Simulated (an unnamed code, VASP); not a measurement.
## Cross-check of Ba (110) between VASP and the unnamed code

Wanted: the spread between two codes on one cell, functional and k mesh. The cell is taken from a series of runs on this material, whose earlier steps may have relaxed, scaled, displaced or heated it; both programs get it as it stands.

Calculated with the unnamed code; plane waves, with VASP 6.6.1 beside it; HSE06.

In doubt: too few empty bands were carried (step 2), so the values of those runs are not to be relied on.

## Step 1: Set-up

The cell holds 5 atoms: 5 Ba. Cell: a = 4.347 Å, b = 4.347 Å, c = 27.199 Å, α = 90.0°, β = 90.0°, γ = 109.5°. Vacuum lies along c.

## Step 2: unnamed code: single point, HSE06

The unnamed code runs on its default PAW (the set named soft_2) files.

With cell and atoms fixed, the geometry can't cause a difference; cores, projectors, grids and the points listed under the comparison can.

Contents of input.yaml:

```yaml
crystal:
  lattice:
    - [4.347447527, 0.0, 0.0]
    - [-1.4491491757, 4.0988128363, 0.0]
    - [0.0, 0.0, 27.1987041662]
  atoms:
    - { symbol: Ba, position: [0.0, 0.0, 0.2389819736] }
    - { symbol: Ba, position: [0.5, 0.5, 0.3694909868] }
    - { symbol: Ba, position: [0.0, 0.0, 0.5] }
    - { symbol: Ba, position: [0.5, 0.5, 0.6305090132] }
    - { symbol: Ba, position: [0.0, 0.0, 0.7610180264] }
hamiltonian:
  xc: hse06
kpoints:
  mp_grid: { grid: [6, 6, 1] }
scf:
  occupations: { method: fermi_dirac, width: 0.1 }
  convergence: { dr2_threshold: 1.0e-09 }
efield:
  axis: 3
  dipole_correction: true
output:
  write_potential: true
  write_density: true
  volumetric_format: npy
```

Launch:

```
> dft run input.yaml --threads 2 --pin off --max-ram 4096MiB --backend cpu --events-out ev --progress --plain --runs-dir out
```

Numbers of over 12 decimals in the logs are rounded to 6 here.

The log of the run:

```text
Engine: dft, aarch64-unknown-linux-gnu
Pseudopotentials: kind: paw
Pseudopotential: Ba, paw, valence charge 10, recommended cutoff 420 eV (normal), Ba.paw
Functional definition: HSE06
  parameter a = 0.25
  parameter omega = 0.11/bohr
  exchange = pbe_x - a*pbe_x_sr(omega) + a*exact_x_sr(omega)
  correlation = pbe_c
Crystal: 5 atoms, lattice volume = 484.664 Å³
Basis set: ecut = 420 eV, 9477 PW (Γ)
Bands: 30, of which v1, the nominal top of the filled ones, is band 25 counted from 1 (24 counted from 0)
Symmetry: 4 space group operations
k-points: 13 of 36
Non-local potential: Ba, projectors of the file, l = 0: 3, l = 1: 2, l = 2: 2, l = 3: 2
PAW form: soft (Blöchl's): semilocal exchange-correlation on the pseudo side does not see the compensation charge
PAW frozen core: Ba, regenerated for the run's functional, and the local potential with it (the file was generated under x = pbe(κ = 0.804, μ = 0.219515), c = pbe(β = 0.066725))
PAW one-centre angular grid: Ba, 194 points (default); XC on 64 Gauss nodes
Initial density: superposition of atomic densities (neutral atoms: chi_scale 0, normalization atom), corrected by the library's trained network
Initial wavefunctions: pseudopotential atomic-orbital guess
Functional: x = pbe(κ = 0.804, μ = 0.219515), c = pbe(β = 0.066725), warm-up for x = pbe(κ = 0.804, μ = 0.219515) + 0.25 (exact − pbe) at short range (hse, ω = 0.207870 Å⁻¹), c = pbe(β = 0.066725); HSE06 as pw.x's `hse` composes it (authors' and Libxc's form: `xc: wpbeh`)
SCF iter   1: F=—  HF=-29747.088477 eV  |F-HF|=—  |Δ(HF+E_count)|=         —  Δρ=1.24e-3  dr2=2.64e-2  ethr=1.77e-3  p=0.000 e·Å  D=3.55e-14 V/Å  ΔV_dip=-0.00 eV  dr2_dipole=2.78e-4  V_vac-E_F(+/−)=2.54/2.55 eV  ⟨swp⟩=19.9  Hψ=2758  notcnv=35  reapply=2
efield: sawtooth ramp at fractional position 0.9500 (placed from the atoms, in the widest stretch of the axis that holds none; the zero of the levels goes with the place), width 0.1000; the density the first Hamiltonian is built on has a dipole p = 0.000 e·Å; the dipole correction subtracts the counter field D = 3.55e-14 V/Å, which shifts the + side's vacuum level by -0.00 eV against the − side's; the planar-averaged density in the ramp window peaks in size at 3.6e-4 e/Å³
preconditioner: auto → none  [metal: Δε(μ)=0.032 eV  Ē_g=1.280 eV  σ=0.100 eV  W_gap=0.08  n_scr=62 (ndim 8)  ℏωp=5.3 eV  f_vac=0.290  D(μ)=7.08/eV (n_scr^D=34)  sad-step TF]
SCF iter   2: F=—  HF=-29747.112849 eV  |F-HF|=—  |Δ(HF+E_count)|=   2.44e-2  Δρ=7.05e-4  dr2=7.69e-3  ethr=5.28e-5  p=0.000 e·Å  D=1.26e-5 V/Å  ΔV_dip=-0.00 eV  dr2_dipole=8.89e-5  V_vac-E_F(+/−)=2.55/2.56 eV  ⟨swp⟩=18.5  Hψ=1973  notcnv=21  κ⁻¹=1.0e0(r=1)
SCF iter   3: F=—  HF=-29747.124147 eV  |F-HF|=—  |Δ(HF+E_count)|=   1.13e-2  Δρ=1.09e-3  dr2=7.18e-1  ethr=1.54e-5  p=-0.015 e·Å  D=-5.65e-3 V/Å  ΔV_dip=0.15 eV  dr2_dipole=9.04e-1  V_vac-E_F(+/−)=2.59/2.44 eV  ⟨swp⟩=17.5  Hψ=1658  notcnv=10  κ⁻¹=8.0e-3(r=2)
SCF iter   4: F=—  HF=-29747.115070 eV  |F-HF|=—  |Δ(HF+E_count)|=   9.08e-3  Δρ=5.65e-4  dr2=1.14e-1  ethr=1.54e-5  p=0.005 e·Å  D=1.72e-3 V/Å  ΔV_dip=-0.05 eV  dr2_dipole=9.65e-2  V_vac-E_F(+/−)=2.47/2.52 eV  ⟨swp⟩=16.5  Hψ=1450  notcnv=5  κ⁻¹=1.5e-3(r=3)
SCF iter   5: F=—  HF=-29747.114174 eV  |F-HF|=—  |Δ(HF+E_count)|=   8.96e-4  Δρ=4.46e-4  dr2=3.69e-2  ethr=1.54e-5  p=0.001 e·Å  D=2.19e-4 V/Å  ΔV_dip=-0.01 eV  dr2_dipole=4.94e-4  V_vac-E_F(+/−)=2.47/2.48 eV  ⟨swp⟩=15.2  Hψ=1403  notcnv=2  κ⁻¹=5.2e-4(r=4)
SCF iter   6: F=—  HF=-29747.113083 eV  |F-HF|=—  |Δ(HF+E_count)|=   1.09e-3  Δρ=1.71e-4  dr2=3.17e-3  ethr=1.54e-5  p=-0.000 e·Å  D=-1.33e-4 V/Å  ΔV_dip=0.00 eV  dr2_dipole=7.23e-5  V_vac-E_F(+/−)=2.43/2.44 eV  ⟨swp⟩=13.2  Hψ=1141  notcnv=0  κ⁻¹=2.1e-4(r=5)
iter 7 solved again at ethr=5.92e-7 eV; its pass at ethr=6.35e-6 eV (dr2=2.96e-4 eV) is discarded
SCF iter   7: F=—  HF=-29747.113093 eV  |F-HF|=—  |Δ(HF+E_count)|=   1.04e-5  Δρ=1.20e-4  dr2=5.44e-4  ethr=5.92e-7  p=-0.000 e·Å  D=-5.33e-5 V/Å  ΔV_dip=0.00 eV  dr2_dipole=4.10e-7  V_vac-E_F(+/−)=2.45/2.45 eV  ⟨swp⟩=12.4  Hψ=2303  notcnv=1  κ⁻¹=6.4e-5(r=6)
eigensolver tolerance schedule calibrated: the retry pair's looser diagonalisation under-reported the residual by θ = 0.46 (0.44/decade); ethr = c·dr2/N_el runs at the constant in force after the calibration composes with the one it found (an armed cap, an earlier calibration), c = 5.1e-3
SCF iter   8: F=—  HF=-29747.113063 eV  |F-HF|=—  |Δ(HF+E_count)|=   2.96e-5  Δρ=8.05e-5  dr2=2.55e-4  ethr=5.55e-8  p=0.000 e·Å  D=5.25e-5 V/Å  ΔV_dip=-0.00 eV  dr2_dipole=1.53e-6  V_vac-E_F(+/−)=2.44/2.44 eV  ⟨swp⟩=16.5  Hψ=1787  notcnv=7  κ⁻¹=9.8e-6(r=7)
[...]
SCF iter  14: F=—  HF=-29770.987881 eV  |F-HF|=—  |Δ(HF+E_count)|=   1.83e-8  Δρ=8.60e-8  dr2=3.60e-9  ethr=1.00e-12  p=0.000 e·Å  D=3.95e-8 V/Å  ΔV_dip=-0.00 eV  dr2_dipole=1.19e-10  V_vac-E_F(+/−)=2.40/2.40 eV  ⟨swp⟩=8.2  Hψ=928  notcnv=2  κ⁻¹=5.5e-4(r=8)
[...]
SCF iter  19: F=—  HF=-29770.987882 eV  |F-HF|=—  |Δ(HF+E_count)|=   3.38e-8  Δρ=1.02e-7  dr2=7.49e-9  ethr=1.00e-12  p=-0.000 e·Å  D=-2.26e-7 V/Å  ΔV_dip=0.00 eV  dr2_dipole=5.25e-9  V_vac-E_F(+/−)=2.40/2.40 eV  ⟨swp⟩=9.3  Hψ=1142  notcnv=1  κ⁻¹=2.8e-3(r=8)
SCF iter  20: F=—  HF=-29770.987882 eV  |F-HF|=—  |Δ(HF+E_count)|=   2.49e-8  Δρ=2.30e-7  dr2=2.20e-8  ethr=1.00e-12  p=0.000 e·Å  D=7.49e-7 V/Å  ΔV_dip=-0.00 eV  dr2_dipole=2.26e-9  V_vac-E_F(+/−)=2.40/2.40 eV  ⟨swp⟩=10.0  Hψ=1214  notcnv=2  κ⁻¹=6.2e-4(r=8)
SCF iter  21: F=—  HF=-29770.987882 eV  |F-HF|=—  |Δ(HF+E_count)|=   3.57e-8  Δρ=1.37e-7  dr2=6.75e-9  ethr=1.00e-12  p=0.000 e·Å  D=4.04e-7 V/Å  ΔV_dip=-0.00 eV  dr2_dipole=4.66e-9  V_vac-E_F(+/−)=2.40/2.40 eV  ⟨swp⟩=10.1  Hψ=1207  notcnv=1  κ⁻¹=2.6e-6(r=7)
SCF iter  22: F=—  HF=-29770.987882 eV  |F-HF|=—  |Δ(HF+E_count)|=   3.03e-9  Δρ=1.13e-7  dr2=5.26e-9  ethr=1.00e-12  p=0.000 e·Å  D=1.20e-6 V/Å  ΔV_dip=-0.00 eV  dr2_dipole=6.56e-9  V_vac-E_F(+/−)=2.40/2.40 eV  ⟨swp⟩=8.8  Hψ=1169  notcnv=0
Mixer restart at iter 22: flushing history
SCF iter  23: F=—  HF=-29770.987882 eV  |F-HF|=—  |Δ(HF+E_count)|=   2.65e-7  Δρ=4.33e-6  dr2=1.24e-5  ethr=1.00e-12  p=-0.000 e·Å  D=-3.38e-5 V/Å  ΔV_dip=0.00 eV  dr2_dipole=1.64e-5  V_vac-E_F(+/−)=2.40/2.40 eV  ⟨swp⟩=15.4  Hψ=1951  notcnv=3  κ⁻¹=1.0e0(r=1)
SCF iter  24: F=—  HF=-29770.987882 eV  |F-HF|=—  |Δ(HF+E_count)|=   2.55e-7  Δρ=3.52e-7  dr2=4.07e-8  ethr=1.00e-12  p=-0.000 e·Å  D=-1.33e-6 V/Å  ΔV_dip=0.00 eV  dr2_dipole=2.14e-9  V_vac-E_F(+/−)=2.40/2.40 eV  ⟨swp⟩=14.5  Hψ=1899  notcnv=0  κ⁻¹=3.7e-4(r=2)
SCF iter  25: F=—  HF=-29770.987882 eV  |F-HF|=—  |Δ(HF+E_count)|=  3.46e-10  Δρ=2.32e-7  dr2=1.86e-8  ethr=1.00e-12  p=-0.000 e·Å  D=-2.26e-7 V/Å  ΔV_dip=0.00 eV  dr2_dipole=1.59e-10  V_vac-E_F(+/−)=2.40/2.40 eV  ⟨swp⟩=9.3  Hψ=1444  notcnv=0  κ⁻¹=5.7e-5(r=3)
SCF iter  26: F=—  HF=-29770.987882 eV  |F-HF|=—  |Δ(HF+E_count)|=  5.89e-10  Δρ=6.16e-8  dr2=1.27e-9  ethr=1.00e-12  p=0.000 e·Å  D=6.23e-7 V/Å  ΔV_dip=-0.00 eV  dr2_dipole=5.58e-10  V_vac-E_F(+/−)=2.40/2.40 eV  ⟨swp⟩=8.8  Hψ=1144  notcnv=0  κ⁻¹=3.3e-6(r=4)
SCF iter  27: F=-29770.987882 eV  HF=-29770.987882 eV  |F-HF|=2.66e-10  |Δ(HF+E_count)|=   2.83e-9  Δρ=2.53e-8  dr2=6.80e-10  ethr=1.00e-12  p=0.000 e·Å  D=1.91e-7 V/Å  ΔV_dip=-0.00 eV  dr2_dipole=1.58e-10  V_vac-E_F(+/−)=2.40/2.40 eV  ⟨swp⟩=7.1  Hψ=941  notcnv=0
SCF 6 converged in 27 iterations: F = -29770.987882 eV  dr2 = 6.80e-10
hybrid outer 5: dexx = +1.728e-6 eV, tail = 2.43e-7 eV, Δε = 2.98e-5 eV (about 2.34e-5 eV left of the loop's levels)
the highest band holds 6.234e-3 of 2 at k-index 9, k = (0.3333, 0.3333, 0.0000), over the threshold 1e-3 (by scf.eigensolver.empty_state_threshold) — raise scf.n_extra_bands (try 35 bands in all)
WARN: The output density's exchange-correlation potential varies sharply where the density is thin. Do not read a vacuum level from v_tot or v_xc, or from such a field of the output density. On a cell that repeats whose density bears no net charge and no dipole along the vacuum's axis use v_es (v_loc + v_h of the components); under efield.dipole_correction with no amplitude use v_es + v_field, which holds any externa [...]
hybrid SCF converged: 5 outer / 134 inner (+17 warm-up), last move |dexx| = 1.73e-6 eV, tail = 2.43e-7 eV
Stability not checked: this state was not tested for a lower state beside it, because the functional holds exact exchange (a hybrid, or Hartree-Fock), whose exchange loop this test does not read (fock_operator; see scf.lower_state_search)
Free energy (F): -29770.987882 eV
Frozen-core exchange: fock
Harris-Foulkes:  -29770.987882 eV  (|F-HF|=2.66e-10)
Internal energy: -29770.803132 eV  (E = F + TS)
E sigma→0 (E₀):  -29770.895507 eV
Entropy (-TS):   -0.184750 eV (-36.950 meV/atom)
Fermi energy:    3.145355 eV
Dipole field:    D = -0.000011 V/Å  (p = -0.000029 e·Å, saw-weighted, corrected)
Work function:   Φ+ = 2.3955 eV (in doubt: plateau slope 5.9e-2 eV/Å)   Φ− = 2.3988 eV (in doubt: plateau slope 4.6e-2 eV/Å)
Levels:          The Fermi level and band energies are counted from a zero that moves with the ramp; work functions are not
Vacuum region:   at the solve's end the planar-averaged density reaches 3.46e-4 e/Å³ inside the ramp window [0.9132, 0.0868] (bound 1e-5 e/Å³)
--- Per-component energies (eV) ---
  E_band       = -634.136093
  E_kinetic    = 829.676578
  E_local      = -9215.586493  (includes V_loc(G=0)·N_el)
  E_nonlocal   = 284.031071
  E_hartree    = 4186.333062
  E_xc         = -668.914493
  E_vxc        = -535.782299  (∫ρ·V_xc dr)
  E_exx        = -89.957557  (= α·E_x^exact, valence–valence)
  E_paw        = -26224.699405  (= ΣΔE_a)
  E_vpaw       = -189.225856  (= ΣTr[D̂ρ^β])
  E_aug_tail   = -0.000008  (compensation charges beyond the density's cutoff)
  E_efield     = 0.000000  (sawtooth field / dipole correction)
  E_vefield    = 0.000000  (∫n·V_field dr)
  E_ewald      = 1129.055250
  E_core_change = -0.741136  (= ΣΔE_core)
  E_smearing   = -0.184750  (= −TS)
  E_closure    = -0.000000  (closes the sum)
  Σ components = -29770.987882   (vs F -29770.987882, Δ=3.64e-12)
--- Band table (eV; the first three rows and the last of 13) ---
  k-point 0: bands = [... 21 lower, 0.2883, 0.8470, 1.5007, 1.9822, 3.5814, 3.6490, 4.1435, 4.2141, ... 1 higher]
  k-point 1: bands = [... 21 lower, 0.6923, 1.2300, 1.8798, 2.3876, 3.6406, 3.7169, 3.9486, 4.0568, ... 1 higher]
  k-point 2: bands = [... 21 lower, 1.6120, 1.9801, 2.4819, 2.9954, 3.6166, 3.7172, 3.8118, 3.8601, ... 1 higher]
  k-point 12: bands = [... 21 lower, 2.4996, 2.5648, 2.6177, 2.7431, 2.7629, 2.8946, 3.3492, 3.9016, ... 1 higher]
```

Run time: 14 min. Hardware: 2 threads of Arm Neoverse V2, shared host; peak memory 3 GiB.

Reading the cycles: dr2 is the Hartree energy of the density residual (eV), the measure of convergence; HF is the Harris–Foulkes estimate of the energy, which meets the free energy F at convergence.

## Step 3: VASP: single point, HSE06

The same cell, functional, mesh and smearing now go to VASP, with its own data sets.

Lines of VASP's logs that name or quote its potential files are left out.

The run reads the wave functions of an earlier VASP run, which isn't shown here.

Contents of INCAR:

```
SYSTEM = Ba
PREC = Accurate
ENCUT = 400
EDIFF = 1E-06
NELM = 100
ISMEAR = -1
SIGMA = 0.1
LREAL = .FALSE.
ALGO = Normal
LHFCALC = .TRUE.
AEXX = 0.25
GGA = PE
HFSCREEN = 0.208
LASPH = .TRUE.
NBANDS = 31
PRECFOCK = Fast
LORBIT = 11
LWAVE = .FALSE.
LCHARG = .FALSE.
KPAR = 4
NCORE = 2
ISIF = 2
LDIPOL = .TRUE.
IDIPOL = 3
DIPOL = 0.5 0.5 0.5
LVHAR = .TRUE.
```

Contents of POSCAR:

```
Ba
1.0
    4.3474475270      0.0000000000      0.0000000000
   -1.4491491757      4.0988128363      0.0000000000
    0.0000000000      0.0000000000     27.1987041662
Ba
5
Direct
    0.0000000000      0.0000000000      0.2389819736
    0.5000000000      0.5000000000      0.3694909868
    0.0000000000      0.0000000000      0.5000000000
    0.5000000000      0.5000000000      0.6305090132
    0.0000000000      0.0000000000      0.7610180264
```

Contents of KPOINTS:

```
Automatic mesh
0
Gamma
6 6 1
0 0 0
```

PAW data sets: Ba_sv (PBE family, release 64).

Launch:

```
> mpirun -np 8 vasp_std
```

The log of the run:

```text
[banner, memory and clock lines left out]
running    8 mpi-ranks, on    1 nodes
 distrk:  each k-point on    2 cores,    4 groups
 distr:  one band on    2 cores,    1 groups

 POSCAR found type information on POSCAR Ba
 POSCAR found :  1 types and       5 ions
 LDA part: xc-table for (Slater+PW92), standard interpolation
 found WAVECAR, reading the header
 POSCAR, INCAR and KPOINTS ok, starting setup
 FFT: planning ... GRIDC
 FFT: planning ... GRID_SOFT
 FFT: planning ... GRID
 reading WAVECAR
 the WAVECAR file was read successfully
 initial charge from wavefunction
 entering main loop
       N       E                     dE             d eps       ncg     rms          rms(c)
DAV:   1    -0.840810648516E+01   -0.84081E+01   -0.63401E-01   952   0.351E+00    0.337E-01
DAV:   2    -0.842136534994E+01   -0.13259E-01   -0.49673E-02  1138   0.613E-01    0.226E-01
DAV:   3    -0.842174608928E+01   -0.38074E-03   -0.64780E-03  1020   0.216E-01    0.134E-01
DAV:   4    -0.842143413796E+01    0.31195E-03   -0.14843E-03  1014   0.120E-01    0.838E-02
DAV:   5    -0.842119469887E+01    0.23944E-03   -0.45101E-04   974   0.668E-02    0.545E-02
DAV:   6    -0.842108740022E+01    0.10730E-03   -0.14080E-04   968   0.398E-02    0.354E-02
DAV:   7    -0.842103565785E+01    0.51742E-04   -0.56852E-05  1006   0.236E-02    0.232E-02
DAV:   8    -0.842101721054E+01    0.18447E-04   -0.19232E-05  1029   0.132E-02    0.155E-02
DAV:   9    -0.842100093761E+01    0.16273E-04   -0.88502E-06   750   0.978E-03    0.106E-02
DAV:  10    -0.842098873040E+01    0.12207E-04   -0.58770E-06   756   0.633E-03    0.758E-03
DAV:  11    -0.842098811598E+01    0.61443E-06   -0.32261E-06   654   0.405E-03
   1 F= -.84209881E+01 E0= -.83292744E+01  d E =-.183427E+00
```

Hardware: 8 MPI ranks of AMD EPYC 9R45 (Zen 5), shared host.

OUTCAR, selected parts (step 3):

```text
ion  position               nearest neighbor table
   1  0.000  0.000  0.239-   2 4.35   2 4.35
   2  0.500  0.500  0.369-   3 4.35   3 4.35   1 4.35   1 4.35
   3  0.000  0.000  0.500-   2 4.35   4 4.35   2 4.35   4 4.35
   4  0.500  0.500  0.631-   3 4.35   3 4.35   5 4.35   5 4.35
   5  0.000  0.000  0.761-   4 4.35   4 4.35

  LATTYP: Found a base centered orthorhombic cell.
 ALAT       =     5.0200000000
 B/A-ratio  =     1.4142135624
 C/A-ratio  =     5.4180685590

 Subroutine GETGRP returns: Found  8 space group operations
 (whereof  8 operations were pure point group operations)

The static configuration has the point symmetry D_2h.

 Found     13 irreducible k-points:

   k-points           NKPTS =     13   k-points in BZ     NKDIM =     36   number of bands    NBANDS=     31

   dimension x,y,z NGX =    28 NGY =   28 NGZ =  180
   dimension x,y,z NGXF=    56 NGYF=   56 NGZF=  360

   ENCUT  =  400.0 eV  29.40 Ry    5.42 a.u.   7.09  7.09 44.35*2*pi/ulx,y,z

   NELECT =      50.0000    total number of electrons

 k-points in reciprocal lattice and weights: Automatic mesh
   0.00000000  0.00000000  0.00000000       0.028
   0.16666667  0.00000000  0.00000000       0.111
   0.33333333  0.00000000  0.00000000       0.111
   0.50000000  0.00000000  0.00000000       0.056
   0.16666667  0.16666667  0.00000000       0.056
   0.33333333  0.16666667  0.00000000       0.111
   0.50000000  0.16666667  0.00000000       0.111
  -0.33333333  0.16666667  0.00000000       0.111
  -0.16666667  0.16666667  0.00000000       0.056
   0.33333333  0.33333333  0.00000000       0.056
   0.50000000  0.33333333  0.00000000       0.111
  -0.33333333  0.33333333  0.00000000       0.056
   0.50000000  0.50000000  0.00000000       0.028

  exchange ACFDT corr.  =         0.00000000  see jH, gK, PRB 81, 115126

 dipolmoment           0.000000      0.000000      0.000000 electrons x Angstroem

 average (electrostatic) potential at core
       1 -37.6852       2 -37.2255       3 -37.2834       4 -37.2255       5 -37.6852

 E-fermi :   0.4318

 k-point     1 :       0.0000    0.0000    0.0000
  band No.  band energies     occupation
    ...
     21      -2.8038      2.00000
     22      -2.4345      2.00000
     23      -1.8741      2.00000
     24      -1.2193      2.00000
     25      -0.7390      1.99998
     26       0.8762      0.02321
     27       0.9324      0.01329
     28       1.4215      0.00010
     29       1.5167      0.00004
     30       1.5181      0.00004
    ...

 k-point     2 :       0.1667    0.0000    0.0000
  band No.  band energies     occupation
    ...
     21      -2.3758      2.00000
     22      -2.0296      2.00000
     23      -1.4901      2.00000
     24      -0.8385      1.99999
     25      -0.3309      1.99903
     26       0.9319      0.01337
     27       1.0021      0.00665
     28       1.2417      0.00061
     29       1.3427      0.00022
     30       1.4782      0.00006
    ...

 k-point     3 :       0.3333    0.0000    0.0000
  band No.  band energies     occupation
    ...
     21      -1.3238      2.00000
     22      -1.1088      2.00000
     23      -0.7396      1.99998
     24      -0.2359      1.99748
     25       0.2796      1.64165
     26       0.9008      0.01820
     27       1.0047      0.00648
     28       1.0993      0.00252
     29       1.1515      0.00150
     30       1.3029      0.00033
    ...

  Total        1.1401861      0.9905501      0.4681338     -0.2116172      0.0000000      0.0000000
  in kB        3.7691694      3.2745105      1.5475330     -0.6995533      0.0000000      0.0000000
  external PRESSURE =       2.8637376 kB  Pullay stress =       0.0000000 kB

  energy-cutoff  :      400.00
  volume of cell :      484.66
      direct lattice vectors                 reciprocal lattice vectors
     4.347447527  0.000000000  0.000000000     0.230020028  0.081324361  0.000000000
    -1.449149176  4.098812836  0.000000000     0.000000000  0.243973082  0.000000000
     0.000000000  0.000000000 27.198704166     0.000000000  0.000000000  0.036766457

 POSITION                                       TOTAL-FORCE (eV/Angst)
 -----------------------------------------------------------------------------------
      0.00000      0.00000      6.50000        -0.000000     -0.000000      0.000062
      1.44915      2.04941     10.04968         0.000000      0.000000     -0.071925
      0.00000      0.00000     13.59935         0.000000      0.000000      0.000000
      1.44915      2.04941     17.14903        -0.000000      0.000000      0.071925
      0.00000      0.00000     20.69870         0.000000      0.000000     -0.000062
 -----------------------------------------------------------------------------------
    total drift:                               -0.000000     -0.000000      0.000004

  FREE ENERGIE OF THE ION-ELECTRON SYSTEM (eV)
  ---------------------------------------------------
  free  energy   TOTEN  =        -8.4209881160 eV

  energy  without entropy=       -8.2375606358  energy(sigma->0) =       -8.32927438

 vacuum level on the upper side and lower side of the slab         2.801         2.801

 total charge
# of ion       s       p       d       tot
------------------------------------------
    1        2.071   5.562   0.219   7.852
    2        2.065   5.560   0.247   7.872
    3        2.067   5.560   0.243   7.870
    4        2.065   5.560   0.247   7.872
    5        2.071   5.562   0.219   7.852
--------------------------------------------------
tot         10.341  27.803   1.174  39.317

[... 3 further parts left out ...]
```

The k-mesh is coarse for exact exchange; levels may shift by about 0.1 eV on a finer one. Harder data sets than Ba_sv exist (the GW ones), and pressures, volumes and forces can shift noticeably with them.

## Step 4: Differences

Known differences besides the potentials themselves: exact exchange at q = 0 is treated differently, which shows on coarse meshes; VASP keeps PBE cores, the unnamed code makes them for the functional; the cutoff is 420 eV in the unnamed code and 400 eV in VASP; VASP takes a coarser grid for exact exchange (PRECFOCK = Fast). Total energies have different zeros and are not compared.

Compared:

```tsv
quantity	unnamed code	VASP	difference
work function, lower of the two faces (eV)	2.40	2.37	+0.03
work function, higher of the two faces (eV)	2.40	2.37	+0.03
```

Where the cell holds vacuum, a pressure given here is an average over it and none of the material.

## Step 5: Outcome

| Item | Value |
| --- | --- |
| difference in work function, higher of the two faces (single point, HSE06) | 0.030 eV |

In words: The difference in work function, higher of the two faces is 0.030 eV (single point, HSE06). How closely two codes agree says nothing of how well the functional describes the real material.

[Lines on the potential files, build, host, timing and source positions are cut from VASP's logs without a mark.]

[Logs are printed without paths, hosts, clocks, repeated set-up lines and the standing remarks that a program may print on its own settings, such as how far it seeks lower states.]

[Hosts, paths, dates, database ids (printed as entryN), source tags and the programs' standing remarks are cut or masked in the printed files.]

[VASP runs that did not converge can be left out without a line of their own.]
